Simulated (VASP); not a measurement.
Set up this calculation in VASP 6.6.1, as the native input.

```yaml
Task: atomic charges
Functional: r2SCAN
Potentials_or_basis: VASP PAW PBE potentials, release 64 (Sc_sv, Cr_pv)
Cutoff: 520 eV
k_mesh: 8 × 8 × 5
Occupations: methfessel-paxton, width 0.2 eV
Spin: collinear spin, ferromagnetic start
Starting_moments: "[0.0, 0.0, 3.0, 3.0] μB"
Hubbard_terms: Cr d U = 5.3 eV, Sc d U = 3 eV
Further_INCAR_settings: ALGO = Normal; EDIFF = 1e-07
```

The structure of ScCr lies in POSCAR:

```
ScCr
1.0
    3.7844607000      0.0000000000      0.0000000000
   -1.8922303500      3.2774391100      0.0000000000
    0.0000000000      0.0000000000      5.7320909700
Sc Cr
2 2
Direct
    0.6666666700      0.3333333300      0.8850309800
    0.3333333300      0.6666666700      0.3850309800
    0.6666666700      0.3333333300      0.4899689900
    0.3333333300      0.6666666700      0.9899689900
```

The cell was built by a generator and needn't be a form met in nature.

The input as run:

INCAR

```
ALGO = Normal ; EDIFF = 1E-7
ENCUT = 520 ; ISIF = 2
ISMEAR = 1 ; ISPIN = 2
LASPH = T ; LCHARG = F
LDAU = T ; LDAUJ = 0 0
LDAUL = 2 2 ; LDAUPRINT = 1
LDAUTYPE = 2 ; LDAUU = 3 5.3
LMAXMIX = 4 ; LMIXTAU = T
LORBIT = 10 ; LREAL = F
LWAVE = F ; MAGMOM = 0 0 3 3
METAGGA = R2SCAN ; NELM = 120
PREC = Accurate ; SIGMA = 0.2
```

KPOINTS

```
k-points
0
Gamma
  8 8 5
```

Potentials or basis: VASP PAW PBE potentials, release 64 (Sc_sv, Cr_pv).

Run with:

```sh
$ cat potpaw_PBE.64/Sc_sv/POTCAR potpaw_PBE.64/Cr_pv/POTCAR > POTCAR
$ mpirun -np 1 vasp_std > vasp.out
```

Results of the run:

| Property | Result |
| --- | --- |
| Pressure | 47.3 GPa |
| Largest force | 0.445 eV/Å |
| Band gap on the k mesh | none (metal or under the smearing width) |
| Net moment | 9.41 μB per cell |
| Site moments | Sc +0.47; Cr +4.30 μB |
| Valence electrons inside the program's atomic spheres | Sc 9.82; Cr 11.24 |

Caveat: the pressure on the cell as given is tens of GPa; the PAW data sets were made with another functional, which shifts forces and pressure a little; the U is typed as a test and isn't derived for this compound.

Wall time 15 min on 1 thread of Intel(R) Xeon(R) Platinum 8488C (Sapphire Rapids), on a shared host, peak memory 0.3 GiB.
